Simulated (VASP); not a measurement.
A cell of Cr (bcc, run without spin polarisation) near equilibrium:

```
CELL_PARAMETERS angstrom
      2.80717     0.00000     0.00000
      0.00000     2.80717     0.00000
      0.00000     0.00000     2.80717
ATOMIC_POSITIONS crystal
  Cr 0.00000 0.00000 0.00000
  Cr 0.50000 0.50000 0.50000
```

Level of theory: PBEsol GGA, VASP's PBE PAW potentials (set 64) (plane waves; VASP 6.6.1).

```
run               ΔE (meV/atom)   σxx   σyy   σzz  largest shear component, with its sign (GPa)  largest force (eV/Å)
----------------  -------------  ----  ----  ----  --------------------------------------------  --------------------
as it is                    0.0  1.18  1.18  1.18                                          0.00                 0.000
after one change           15.1  1.65  1.65  2.32                                          0.00                 0.683
```
Stress is in GPa, positive when the cell is compressed.

### Question
Which change was made?
A. biaxial strain of +0.5 % in the xz plane
B. uniaxial strain of -3.0 % along x
C. isotropic strain of -3.0 %
D. atom 2 (Cr) moved by 0.100 Å along z

### Answer
D, atom 2 (Cr) moved by 0.100 Å along z

Both runs are non-magnetic, so the antiferromagnetic order of real Cr is left out.
